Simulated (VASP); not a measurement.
Data:

```
CELL_PARAMETERS angstrom
      1.49551    -2.59029     0.00000
      1.49551     2.59029     0.00000
      0.00000     0.00000     5.51734
ATOMIC_POSITIONS crystal
  Cd 0.33333 0.66667 0.25000
  Cd 0.66667 0.33333 0.75000
```

Computed with PBE GGA with D3 dispersion (Becke-Johnson damping), VASP's PBE PAW potentials (set 64) (plane waves; VASP). Numerical set-up: 520 eV cut-off, 14×14×7 Γ-centred mesh, first-order Methfessel-Paxton smearing of 0.10 eV, potentials Cd.

Problem. The ions and cell shape at fixed volume are relaxed. What does this cell relax into?

Solution. 
```
CELL_PARAMETERS angstrom
      1.52256    -2.63715     0.00000
      1.52256     2.63715     0.00000
      0.00000     0.00000     5.32302
ATOMIC_POSITIONS crystal
  Cd 0.33333 0.66667 0.25000
  Cd 0.66667 0.33333 0.75000
```
Space group P6_3/mmc (194), at a tolerance of 0.03 Å.

Problem. How much energy does the relaxation gain?

Solution. The energy (σ→0) changes by -3.4 meV/atom, in 7 ionic steps.

The compound is Cd in the hcp structure. This run relaxes it. Symmetry was kept, so distortions that lower it aren't found.
